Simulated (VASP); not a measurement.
# Ca2Si3H2Ir3W3Cl2 (an interface model) in VASP: a series of runs, part 2 of 2

VASP 6.6.1.

**4. Single point, PBE**

Input file INCAR:

```
SYSTEM = Ca2Si3H2Ir3W3Cl2
PREC = Accurate ; ENCUT = 520
EDIFF = 1E-7 ; ISMEAR = 0
SIGMA = 0.1 ; LREAL = Auto
LASPH = .True. ; NELM = 100
ALGO = Fast ; ISIF = 2
LWAVE = .False. ; LCHARG = .False.
GGA = PE ; NBANDS = 72
```

Input file KPOINTS:

```
Automatic mesh
0
Gamma
  2 4 2
  0 0 0
```

Input file POSCAR:

```
Ca2Si3H2Ir3W3Cl2
1.0
    7.3345520000      0.2750070000     -0.2388950000
    0.1426800000      3.6593610000     -0.0688370000
   -0.3107350000     -0.1725800000      9.2460310000
Cl H Ca W Ir Si
2 2 2 3 3 3
Direct
    0.7372816084      0.4374720144      0.1018288984
    0.3728774744      0.9686685273      0.1813984616
    0.9983636828      0.9651919397      0.2680770819
    0.0744389305      0.5232509914     -0.0180003596
    0.1315729375      0.4860011458      0.3141042873
    0.7349906865      0.9302884707      0.3592416971
    0.3583941771      0.8615604541      0.6992909513
    0.8869340016      0.8317350938      0.6469870420
    0.7849048647      0.8508558825      0.9358799699
    0.5630019658      0.3455482923      0.5171191685
    0.0458985895      0.3264396710      0.8059568556
    0.4230753509      0.3434683844      0.9356211243
    0.1703399706      0.3247016260      0.5684387012
    0.6626231370      0.3360934428      0.7542718620
    0.1944864908      0.8303157601      0.9238570903
```

Potentials or basis: VASP PAW PBE potentials, release 64 (Cl, H, Ca_sv, W_sv, Ir, Si).

On the command line:

```bash
cat potpaw_PBE.64/Cl/POTCAR potpaw_PBE.64/H/POTCAR potpaw_PBE.64/Ca_sv/POTCAR potpaw_PBE.64/W_sv/POTCAR potpaw_PBE.64/Ir/POTCAR potpaw_PBE.64/Si/POTCAR > POTCAR
mpirun -np 1 vasp_std > vasp.out
```

OUTCAR:

```text
SYSTEM = Ca2Si3H2Ir3W3Cl2
   PREC = Accurate
   ENCUT = 520
   EDIFF = 1E-7
   ISMEAR = 0
   LREAL = Auto
   LASPH = .True.
   NELM = 100
   ISIF = 2
   GGA = PE

 ion  position               nearest neighbor table
   1  0.737  0.437  0.102-   9 2.26   9 2.61  12 2.72
   2  0.373  0.969  0.181-  15 2.69  12 2.76   5 2.80
   3  0.998  0.965  0.268-   5 1.99
   4  0.074  0.523  0.982-  15 1.61  11 1.76
   5  0.132  0.486  0.314-   3 1.99  13 2.44   2 2.80
   6  0.735  0.930  0.359-  10 2.41   8 2.84  10 3.04
   7  0.358  0.862  0.699-  13 2.41  15 2.48  13 2.69  12 2.80  14 2.87  10 2.89  14 2.94  12 2.94
                            11 2.95  10 3.04  11 3.35   8 3.47
   8  0.887  0.832  0.647-  11 2.57  11 2.59  14 2.59  13 2.79  14 2.80   9 2.82   6 2.84  13 3.00
                            10 3.12  10 3.22  15 3.30   7 3.47
   9  0.785  0.851  0.936-   1 2.26  14 2.56   1 2.61  14 2.65   8 2.82  11 2.89  15 3.01  11 3.02
                            12 3.09  12 3.36
  10  0.563  0.346  0.517-  14 2.27   6 2.41   7 2.89  13 2.96   7 3.04   6 3.04   8 3.12   8 3.22
[... 1100 lines left out ...]

  FORCE on cell =-STRESS in cart. coord.  units (eV):
  Direction    XX          YY          ZZ          XY          YZ          ZX
  --------------------------------------------------------------------------------------
  -------------------------------------------------------------------------------------
  Total       -9.6851496      6.9376233     19.6576321     -5.6304708     -3.2994181      3.7723698
  in kB      -62.7085422     44.9191040    127.2774821    -36.4556698    -21.3627780     24.4250031
  external PRESSURE =      36.4960146 kB  Pullay stress =       0.0000000 kB

 VOLUME and BASIS-vectors are now :
 -----------------------------------------------------------------------------
  energy-cutoff  :      520.00
  volume of cell :      247.45
      direct lattice vectors                 reciprocal lattice vectors
     7.334552000  0.275007000 -0.238895000     0.136684061 -0.005244799  0.004495699
     0.142680000  3.659361000 -0.068837000    -0.010109028  0.273755639  0.004769995
    -0.310735000 -0.172580000  9.246031000     0.003456322  0.001902607  0.108306186

 POSITION                                       TOTAL-FORCE (eV/Angst)
 -----------------------------------------------------------------------------------
      5.43841      1.78605      0.73527         0.022433     -1.477286      2.335273
      2.81673      3.61595      1.52146         0.067489      0.441324      1.160314
      7.37696      3.76028      2.17370        -0.370179      0.649675      0.042261
      0.31549      1.76576      9.02580        -1.079910     -0.270324      0.567674
      0.93677      1.76043      2.83933         0.921249      0.140657     -3.009634
      5.41193      3.54439      3.08194        -0.025721     -0.823142     -2.777616
      2.53429      3.13064      6.32074         1.107647     -1.187173     -1.021567
      6.42289      3.17587      5.71292        -0.426868     -0.349069      0.623147
      5.58752      3.16793      8.40709         1.510228      1.908430     -4.140957
      4.01798      1.33007      4.62302        -1.968142      1.606363      3.014261
      0.13278      1.06809      7.41847        -0.324525     -1.138064      1.478227
      2.86134      1.21175      8.52607        -0.058053     -0.938307     -2.389951
      1.11906      1.13694      5.19276        -0.362104     -0.018309      2.263558
      4.67362      1.28194      6.79259         0.000493      0.449881      1.128687
      1.25787      2.93247      8.43839         0.985963      1.005345      0.726324
 -----------------------------------------------------------------------------------
    total drift:                               -0.003843     -0.000507      0.000883

  FREE ENERGIE OF THE ION-ELECTRON SYSTEM (eV)
  ---------------------------------------------------
  free  energy   TOTEN  =       -92.6736348166 eV

  energy  without entropy=      -92.6059961947  energy(sigma->0) =      -92.63981551
```

OSZICAR:

```text
N       E                     dE             d eps       ncg     rms          rms(c)
DAV:   1     0.134549115544E+04    0.13455E+04   -0.58333E+04  1800   0.162E+03
DAV:   2     0.334771883687E+02   -0.13120E+04   -0.12685E+04  1728   0.502E+02
DAV:   3    -0.928098787297E+02   -0.12629E+03   -0.12143E+03  2592   0.141E+02
[... 23 lines left out ...]
RMM:  27    -0.926736341538E+02   -0.48462E-06   -0.45133E-06  2337   0.518E-03    0.235E-03
RMM:  28    -0.926736344811E+02   -0.32726E-06   -0.26399E-06  2132   0.435E-03    0.183E-03
RMM:  29    -0.926736346457E+02   -0.16461E-06   -0.17035E-06  2132   0.388E-03    0.205E-03
RMM:  30    -0.926736347556E+02   -0.10989E-06   -0.10991E-06  1986   0.346E-03    0.208E-03
RMM:  31    -0.926736348166E+02   -0.60978E-07   -0.70766E-07  1881   0.314E-03
   1 F= -.92673635E+02 E0= -.92639816E+02  d E =-.676386E-01
```

Run time: 8.8 min. Hardware: 1 thread of Intel Xeon Platinum 8488C (Sapphire Rapids), shared host; peak memory 0.43 GiB.

Results:

```yaml
Free_energy: -92.6736 eV
Pressure: 3.6 GPa
Largest_force: 4.803 eV/Å
Band_gap_on_the_k_mesh: none (metal or under the smearing width)
```

Forces on the atoms (eV/Å):
```
Cl   0.022 -1.477  2.335
Cl   0.067  0.441  1.160
H   -0.370  0.650  0.042
H   -1.080 -0.270  0.568
Ca   0.921  0.141 -3.010
Ca  -0.026 -0.823 -2.778
W    1.108 -1.187 -1.022
W   -0.427 -0.349  0.623
W    1.510  1.908 -4.141
Ir  -1.968  1.606  3.014
Ir  -0.325 -1.138  1.478
Ir  -0.058 -0.938 -2.390
Si  -0.362 -0.018  2.264
Si   0.000  0.450  1.129
Si   0.986  1.005  0.726
```

Caveat: the k mesh is coarse (spacing up to 0.43 Å⁻¹), so the values aren't converged; an odd number of electrons without spin polarisation forces a metal; a magnetic or distorted state may lie lower. Spin-orbit coupling is left out, which matters for the levels of Ir, W.
